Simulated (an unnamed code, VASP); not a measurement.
## One calculation of BeB3, two programs

```
Be B
1.0
     2.91946    0.00000    0.00000
     0.00000    2.91946    0.00000
     0.00000    0.00000    2.91946
Be B
1 3
Cartesian
  0.0000 0.0000 0.0000
  0.0000 1.4597 1.4597
  1.4597 1.4597 0.0000
  1.4597 0.0000 1.4597
```

Change from the starting cell: species swapped into the CeTl3 type (Pm-3m, No. 221).

Alike in both runs: task relaxation of cell and atoms; functional PBE; k mesh 16 × 16 × 16; occupations gaussian, width 0.1 eV; no spin polarisation.

```csv
,VASP,unnamed code
version,VASP 6.6.1,unnamed code
potentials or method,"VASP PAW PBE potentials, release 64 (Be, B)","scalar-relativistic, plane waves, PAW"
plane-wave cutoff (eV),600,420
valence electrons in the cell,11,11
```

|  | VASP | unnamed code | unnamed code less VASP |
| --- | --- | --- | --- |
| gap on the k mesh at the Fermi level, each at its own relaxed structure (eV) | none | none | - |
| relaxed volume (Å³/atom) | 6.22 | 6.22 | 0.000 |
| relaxed cell length with the largest relative difference (Å) | 2.919 | 2.919 | 0.0000 |

A gap of «none» marks a metal or a gap that the smearing closes.

Caveats: the relaxation stopped at its first step, so nothing moved.

Cost of the runs:

- unnamed code: 4.6 s of wall time on 1 thread of an Intel Xeon Platinum 8375C (Ice Lake), started by `dft run input.yaml --threads 1 --pin off --max-ram 2048MiB --backend cpu --events-out ev --progress --plain --runs-dir out`.

Each run was timed once on a shared host, so it is rough. The unnamed code's time covers its whole relaxation, of 2 steps. The unnamed code was a development build. These times show the scale of the cost.
